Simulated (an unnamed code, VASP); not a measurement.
# HfS2: VASP beside the unnamed code, part 2 of 3

Wanted: the spread between two codes on one cell, functional and k mesh. The cell is taken from a series of runs on this material, whose earlier steps may have relaxed, scaled, displaced or heated it; both programs get it as it stands.

VASP 6.6.1 and the unnamed code.

So far: Starting point; VASP: zone-centre phonons, PBE, pair 1.

### Step 3. The unnamed code: zone-centre phonons, PBE, pair 1

Level of this step: the unnamed code beside VASP: Kohn-Sham DFT, plane waves, PBE (unnamed code).

The unnamed code runs on its PAW soft_1 files.

The same cell, functional and mesh now go to the unnamed code, which takes its cutoff from its data sets.

The input, input.yaml:

```yaml
crystal:
  lattice:
    - [3.7980054098, 0.0, 0.0]
    - [-1.8990027049, 3.1626626621, 0.0]
    - [0.0, 0.0, 29.504]
  atoms:
    - { symbol: Hf, position: [0.0, 0.0, 0.3389370933] }
    - { symbol: S, position: [0.3359522449, 0.6719044897, 0.3868259685] }
    - { symbol: S, position: [0.6640477551, 0.3280955103, 0.2910482181] }
  periodic: [true, true, false]
kpoints:
  mp_grid: { grid: [9, 9, 1] }
hamiltonian:
  xc: pbe
  pseudopotentials: { kind: paw, paw: { folder: soft_1 } }
scf:
  occupations: { method: fixed }
output:
  eigenvalues: true
phonons:
  method: dfpt
```

Launch:

```
$ dft run input.yaml --threads 4 --pin off --max-ram 16384MiB --backend cpu --events-out ev --progress --plain --runs-dir out
```

Numbers of over 12 decimals in the logs are rounded to 6 here.

The log of the run:

```text
Warning: crystal.symmetry: narrowed to the stabiliser of the run's FFT grids — unitary ops 4 → 2. A phonons.method: dfpt run fills in the rows of the dynamical matrix that it does not solve by its symmetry operations, which is exact only for operations that map its FFT grids onto themselves: filled in by any other, the frequencies could depend on the order in which like atoms are typed, or, by more than the grids' own error, on where the crystal sits among the grids' points. Excluded: 2 operations. The run can therefore solve more perturbations, solve them on more k-points, or both, and cost more. [rest of the remark cut]
Engine: dft, aarch64-unknown-linux-gnu
Pseudopotentials: kind: paw
Pseudopotential: Hf, paw, valence charge 26, recommended cutoff 420 eV (normal), soft_1/Hf.paw
Pseudopotential: S, paw, valence charge 6, recommended cutoff 420 eV (normal), soft_1/S.paw
Functional definition: PBE
  parameter kappa = 0.804
  parameter beta = 0.066725
  exchange = pbe_x(kappa = kappa, mu = beta*pi^2/3)
  correlation = pbe_c(beta = beta)
Crystal: 3 atoms, lattice volume = 354.396 Å³
Basis set: ecut = 420 eV, 6943 PW (Γ), exchange–correlation on 54×54×400 points (8 copies of the dense FFT grid, shifted against one another)
Bands: 23, of which v1, the nominal top of the filled ones, is band 19 counted from 1 (18 counted from 0)
Symmetry: 4 space group operations
k-points: 25 of 81 (irreducible under 2 space group operations, time reversal used)
Non-local potential: Hf, projectors of the file, l = 0: 3, l = 1: 2, l = 2: 2, l = 3: 3
Non-local potential: S, projectors of the file, l = 0: 2, l = 1: 2, l = 2: 1
PAW form: soft (Blöchl's): semilocal exchange-correlation on the pseudo side does not see the compensation charge
PAW one-centre angular grid: Hf, 590 points (default); XC on 64 Gauss nodes
PAW one-centre angular grid: S, 110 points (default); XC on 64 Gauss nodes
Initial density: superposition of atomic densities (neutral atoms: chi_scale 0, normalization atom)
Initial wavefunctions: pseudopotential atomic-orbital guess
Functional: x = pbe(κ = 0.804, μ = 0.219515), c = pbe(β = 0.066725)
SCF iter   1: F=—  HF=-17532.005101 eV  |F-HF|=—  |Δ(HF+E_count)|=         —  Δρ=2.38e-2  dr2=3.45e0  ethr=3.10e-3  ⟨swp⟩=7.4  Hψ=3269  notcnv=0  defer=45
preconditioner: auto → none  [insulator: Δε(μ)=2.496 eV  Ē_g=11.487 eV  n_scr=16 (ndim 8)  ℏωp=10.8 eV  f_vac=0.775  ε∞_Penn≈1.9]
SCF iter   2: F=—  HF=-17531.286085 eV  |F-HF|=—  |Δ(HF+E_count)|=   7.19e-1  Δρ=1.36e-2  dr2=1.33e0  ethr=3.10e-3  ⟨swp⟩=4.2  Hψ=1645  notcnv=0  defer=44
SCF iter   3: F=—  HF=-17531.035639 eV  |F-HF|=—  |Δ(HF+E_count)|=   2.50e-1  Δρ=6.22e-3  dr2=2.22e-1  ethr=3.10e-3  ⟨swp⟩=4.4  Hψ=1369  notcnv=0  defer=48
SCF iter   4: F=—  HF=-17531.003315 eV  |F-HF|=—  |Δ(HF+E_count)|=   3.23e-2  Δρ=3.05e-3  dr2=2.14e-2  ethr=5.84e-4  ⟨swp⟩=3.7  Hψ=1189  notcnv=0  defer=50
SCF iter   5: F=—  HF=-17531.005839 eV  |F-HF|=—  |Δ(HF+E_count)|=   2.52e-3  Δρ=6.89e-4  dr2=1.08e-3  ethr=5.63e-5  ⟨swp⟩=3.8  Hψ=1350  notcnv=0  defer=49
SCF iter   6: F=—  HF=-17531.005442 eV  |F-HF|=—  |Δ(HF+E_count)|=   3.98e-4  Δρ=1.77e-4  dr2=1.90e-4  ethr=2.85e-6  ⟨swp⟩=2.6  Hψ=1270  notcnv=0  defer=50
SCF iter   7: F=—  HF=-17531.005407 eV  |F-HF|=—  |Δ(HF+E_count)|=   3.43e-5  Δρ=4.41e-5  dr2=6.78e-6  ethr=5.00e-7  ⟨swp⟩=3.4  Hψ=1169  notcnv=0  defer=49
SCF iter   8: F=—  HF=-17531.005408 eV  |F-HF|=—  |Δ(HF+E_count)|=   3.06e-7  Δρ=1.44e-5  dr2=7.18e-7  ethr=1.79e-8  ⟨swp⟩=3.0  Hψ=1195  notcnv=0  defer=49
SCF iter   9: F=—  HF=-17531.005377 eV  |F-HF|=—  |Δ(HF+E_count)|=   3.04e-5  Δρ=3.63e-6  dr2=1.42e-7  ethr=1.89e-9  ⟨swp⟩=3.5  Hψ=1322  notcnv=0  defer=48
SCF iter  10: F=—  HF=-17531.005377 eV  |F-HF|=—  |Δ(HF+E_count)|=   2.80e-8  Δρ=9.54e-7  dr2=6.05e-9  ethr=3.74e-10  ⟨swp⟩=3.0  Hψ=965  notcnv=0  defer=48
SCF iter  11: F=—  HF=-17531.005377 eV  |F-HF|=—  |Δ(HF+E_count)|=   2.49e-9  Δρ=2.37e-7  dr2=1.50e-10  ethr=1.59e-11  ⟨swp⟩=3.4  Hψ=1364  notcnv=0  defer=48
SCF iter  12: F=-17531.005377 eV  HF=-17531.005377 eV  |F-HF|=4.00e-11  |Δ(HF+E_count)|=  6.51e-10  Δρ=5.52e-8  dr2=8.12e-12  ethr=1.00e-12  ⟨swp⟩=21.4  Hψ=6356  notcnv=0
SCF 1 converged in 12 iterations: F = -17531.005377 eV  dr2 = 8.12e-12
  greatest PAW one-centre occupation: 0.999 electrons in one spin orbital (limit 2), on the Hf atom at site 0 (counted from 0), in its partial waves of l = 0
DFPT response loops at Γ: preconditioner auto → none (the input reference at scf.mixing.eps_inf says where Resta's filter doesn't serve); β = 0.50; Broyden in place of MSR1
SCF converged after 12 iterations
Free energy (F): -17531.005377 eV
Harris-Foulkes:  -17531.005377 eV  (|F-HF|=4.00e-11)
Internal energy: -17531.005377 eV  (E = F + TS)
E sigma→0 (E₀):  -17531.005377 eV
Fermi energy:    -6.437969 eV
--- Per-component energies (eV) ---
  E_band       = -795.031050
  E_kinetic    = 613.320894
  E_local      = -76247.194025  (includes V_loc(G=0)·N_el)
  E_nonlocal   = 129.691851
  E_hartree    = 37602.459518
  E_xc         = -442.831295
  E_vxc        = -418.098758  (∫ρ·V_xc dr)
  E_paw        = -8914.234264  (= ΣΔE_a)
  E_vpaw       = -77.669984  (= ΣTr[D̂ρ^β])
  E_aug_tail   = 0.000078  (compensation charges beyond the density's cutoff)
  E_ewald      = 29727.781866
  E_smearing   = -0.000000  (= −TS)
  E_closure    = 0.000000  (closes the sum)
  Σ components = -17531.005377   (vs F -17531.005377, Δ=0.00e0)
--- Band table (eV; the first three rows and the last of 25) ---
  k-point 0: bands = [... 15 lower, -9.0322, -7.1525, -6.6345, -6.4380, -4.5773, -4.3024, -3.6033, -1.1713]
  k-point 1: bands = [... 15 lower, -9.1646, -7.1948, -6.9617, -6.9040, -4.3385, -4.1662, -3.3409, -1.3488]
  k-point 2: bands = [... 15 lower, -9.0089, -8.4239, -7.4647, -6.7548, -4.5838, -3.4615, -2.9242, -1.5365]
  k-point 24: bands = [... 15 lower, -8.9626, -8.6245, -8.2550, -7.2591, -3.8798, -3.3972, -2.8165, -1.2645]
--- Phonons (Γ-DFPT): 9 representative perturbations + reference, on 25 of 81 k-points (Σ response iterations 41) ---
  ASR residual: 1.568e-4 → 0.000e0 eV/Å²; symmetrization residual: 4.156e-6 eV/Å²
  The last average, over the group as it would stand without the narrowing to the FFT grids, took up to 2.577e-6 eV/Å² of the zone centre's force constants
  ASR residual per site (eV/Å²): 3.76e-5 1.36e-4 1.57e-4
  Γ frequencies (cm⁻¹): 0.00 0.00 0.00 125.16 139.71 244.09 251.47 300.16 303.61
  non-analytic LO–TO correction: not included (Born effective charges unavailable; polar crystals: no LO–TO splitting at Γ)
```

It took 61 s on 4 threads of Arm Neoverse V2, shared host; peak memory 1.1 GiB.

### Step 4. Comparison

Known differences besides the potentials themselves: fixed occupations in the unnamed code, narrow Gaussian smearing in VASP; the unnamed code cuts the interaction across the vacuum, VASP repeats the sheet without a dipole correction; the data sets hold 38 valence electrons in the unnamed code (on its PAW soft_1 files) and 22 in VASP; the cutoff is 420 eV in the unnamed code and 500 eV in VASP. Total energies have different zeros and are not compared.

Compared:

```
             quantity  unnamed  VASP  difference
optical mode 1 (cm⁻¹)   125.2  121.9     +2.69 %
optical mode 2 (cm⁻¹)   139.7  137.1     +1.91 %
optical mode 3 (cm⁻¹)   244.1  243.1     +0.39 %
optical mode 4 (cm⁻¹)   251.5  250.4     +0.42 %
optical mode 5 (cm⁻¹)   300.2  299.3     +0.30 %
optical mode 6 (cm⁻¹)   303.6  303.4     +0.08 %
```

Modes are paired by rising frequency, not by their patterns, so a pair may set unlike modes beside each other; they are those without the splitting of longitudinal modes. Where the cell holds vacuum, a pressure given here is an average over it and none of the material.

### Step 5. The unnamed code: zone-centre phonons, PBE, pair 2

Second derivatives magnify differences that forces hide, and they need a tight electronic threshold.

The cell is taken from a series of runs on this material, whose earlier steps may have relaxed, scaled, displaced or heated it; both programs get it as it stands.

input.yaml, the sections that differ from step 3:

```yaml
crystal:
  lattice:
    - [3.6519282786, 0.0, 0.0]
    - [-1.8259641393, 3.2891691685, 0.0]
    - [0.0, 0.0, 29.504]
  atoms:
    - { symbol: Hf, position: [0.0, 0.0, 0.3389370933] }
    - { symbol: S, position: [0.3310773071, 0.6621546141, 0.386824758] }
    - { symbol: S, position: [0.6689226929, 0.3378453859, 0.2910494286] }
  periodic: [true, true, false]
# kpoints, hamiltonian, scf, output, phonons: as in step 3
```

The log of the run:

```text
[...]
Crystal: 3 atoms, lattice volume = 354.396 Å³
Basis set: ecut = 420 eV, 6903 PW (Γ), exchange–correlation on 54×54×400 points (8 copies of the dense FFT grid, shifted against one another)
Bands: 23, of which v1, the nominal top of the filled ones, is band 19 counted from 1 (18 counted from 0)
Symmetry: 4 space group operations
[...]
k-point 2: bands = [... 15 lower, -8.7884, -8.5345, -7.1288, -6.8338, -4.6891, -3.3137, -2.8421, -1.7034]
  k-point 24: bands = [... 15 lower, -8.9245, -8.4876, -8.4325, -7.3056, -3.9529, -3.5479, -2.3351, -1.4556]
[...]
ASR residual: 1.008e-4 → 0.000e0 eV/Å²; symmetrization residual: 3.204e-6 eV/Å²
[...]
ASR residual per site (eV/Å²): 1.01e-4 9.98e-5 8.00e-5
  Γ frequencies (cm⁻¹): 0.00 0.00 0.00 125.37 139.59 244.05 251.63 300.09 303.55
[...]
[key lines of the parts left out:]
SCF converged after 12 iterations
Free energy (F): -17531.004687 eV
Fermi energy:    -6.430004 eV
```

Elapsed: 61 s, on 4 threads of Arm Neoverse V2, shared host; peak memory 1.2 GiB.

### Step 6. VASP: zone-centre phonons, PBE, pair 2

The same cell, functional and mesh now go to VASP, with its own data sets.

The input, INCAR:

```
SYSTEM = HfS2
PREC = Accurate
ENCUT = 500
EDIFF = 1E-08
NELM = 120
ISMEAR = 0
SIGMA = 0.01
LREAL = .FALSE.
ALGO = Normal
GGA = PE
NBANDS = 17
LASPH = .TRUE.
LORBIT = 11
LWAVE = .FALSE.
LCHARG = .FALSE.
ISIF = 2
IBRION = 8
GGA_COMPAT = .FALSE.
EFERMI = MIDGAP
NELMDL = -8
KPAR = 2
```

The input, POSCAR:

```
HfS2
1.0
    3.6519282786      0.0000000000      0.0000000000
   -1.8259641393      3.2891691685      0.0000000000
    0.0000000000      0.0000000000     29.5040000000
Hf S
1 2
Direct
    0.0000000000      0.0000000000      0.3389370933
    0.3310773070      0.6621546141      0.3868247580
    0.6689226930      0.3378453859      0.2910494286
```

The input, KPOINTS:

```
Automatic mesh
0
Gamma
9 9 1
0 0 0
```

The projector-augmented-wave data sets are Hf_pv and S (PBE family, release 64).

Launch:

```
$ mpirun -np 2 vasp_std
```

The log of the run:

```text
[... set-up lines as in an earlier step ...]
 entering main loop
       N       E                     dE             d eps       ncg     rms          rms(c)
DAV:   1     0.112751397179E+03    0.11275E+03   -0.88589E+03  1050   0.878E+02
DAV:   2    -0.827208521695E+01   -0.12102E+03   -0.11788E+03  1138   0.165E+02
DAV:   3    -0.246265042658E+02   -0.16354E+02   -0.16304E+02  1193   0.599E+01
DAV:   4    -0.249003775064E+02   -0.27387E+00   -0.27322E+00  1236   0.977E+00
[...]
DAV:  29    -0.228734255091E+02   -0.55987E-07    0.10384E-10   843   0.473E-05    0.542E-05
DAV:  30    -0.228734255235E+02   -0.14455E-07    0.22455E-10   852   0.269E-05    0.323E-05
DAV:  31    -0.228734255274E+02   -0.38517E-08    0.27230E-10   827   0.156E-05
   1 F= -.22873426E+02 E0= -.22873426E+02  d E =0.000000E+00
 Linear response reoptimize wavefunctions to high precision
DAV:   1    -0.228734255286E+02   -0.12360E-08    0.28508E-10   905   0.730E-06
DAV:   2    -0.228734255287E+02   -0.31832E-10    0.28193E-10   587   0.240E-06
 Linear response DOF=           6
 Linear response progress:
[...]
RMM:  20    -0.105229456751E+00   -0.70953E-07    0.17052E-07  1689   0.555E-05    0.105E-05
RMM:  21    -0.105229404310E+00    0.52441E-07    0.17994E-07  1554   0.497E-05    0.311E-06
RMM:  22    -0.105229404063E+00    0.24688E-09    0.98696E-08  1561   0.470E-05    0.135E-06
 first order change of Fermi-energy   0.14996E+00
 force on displaced ion       2 direction 2 :   0.000  -4.169   0.447
 Linear response progress:
  Degree of freedom:   6/  6
       N       E                     dE             d eps       ncg     rms          rms(c)
RMM:   1    -0.142179376080E+00   -0.14218E+00    0.15415E-02  2119   0.187E+00
RMM:   2    -0.140617777637E+00    0.15616E-02   -0.29921E-03  1436   0.330E-01    0.505E-01
RMM:   3    -0.140643643291E+00   -0.25866E-04   -0.48133E-04  1480   0.996E-02    0.278E-01
RMM:   4    -0.140811905783E+00   -0.16826E-03   -0.17529E-04  1544   0.528E-02    0.469E-02
[...]
RMM:  25    -0.140710894501E+00    0.81959E-10    0.10443E-06  1202   0.675E-05    0.383E-07
RMM:  26    -0.140710895016E+00   -0.51557E-09    0.10460E-06  1187   0.676E-05    0.107E-07
RMM:  27    -0.140710895148E+00   -0.13210E-09    0.10530E-06  1134   0.676E-05    0.789E-08
 first order change of Fermi-energy  -0.47854E+00
 force on displaced ion       2 direction 3 :   0.000   0.459  -9.270
 Linear response finished
```

Parts of OUTCAR (step 6):

```text
  Total       -0.6332601     -2.4665854     -0.2070832      0.0000000      0.0100265      0.0000000
  in kB       -2.8628813    -11.1510917     -0.9361947      0.0000000      0.0453284      0.0000000
  external PRESSURE =      -4.9833892 kB  Pullay stress =       0.0000000 kB

 POSITION                                       TOTAL-FORCE (eV/Angst)
 -----------------------------------------------------------------------------------
      0.00000      0.00000     10.00000         0.000000      0.000000      0.000000
     -0.00000      2.17794     11.41288         0.000000      0.003468     -0.065418
      1.82596      1.11123      8.58712        -0.000000     -0.003468      0.065418
 -----------------------------------------------------------------------------------
    total drift:                                0.000000      0.000001      0.000007

[... 1 part as in an earlier step ...]

[... 1 further part left out ...]
```

### Step 7. Differences

What differs besides the data sets and the points named for the pairs above, as far as they apply: the data sets hold 38 valence electrons in the unnamed code (on its PAW soft_1 files) and 22 in VASP. Total energies have different zeros and are not compared.

Compared:

```
             quantity  unnamed  VASP  difference
optical mode 1 (cm⁻¹)   125.4  122.3     +2.52 %
optical mode 2 (cm⁻¹)   139.6  136.7     +2.09 %
optical mode 3 (cm⁻¹)   244.1  242.9     +0.49 %
optical mode 4 (cm⁻¹)   251.6  250.8     +0.33 %
optical mode 5 (cm⁻¹)   300.1  299.2     +0.30 %
optical mode 6 (cm⁻¹)   303.6  303.4     +0.04 %
```

Modes are paired by rising frequency, not by their patterns, so a pair may set unlike modes beside each other; they are those without the splitting of longitudinal modes. Where the cell holds vacuum, a pressure given here is an average over it and none of the material.

(Continued in part 3 of 3.)

[Lines on the potential files, build, host, timing and source positions are cut from VASP's logs without a mark.]

[Logs are printed without paths, hosts, clocks, repeated set-up lines and the standing remarks that a program may print on its own settings, such as how far it seeks lower states.]

[Hosts, paths, dates, database ids (printed as entryN), source tags and the programs' standing remarks are cut or masked in the printed files.]

[VASP runs that did not converge can be left out without a line of their own.]
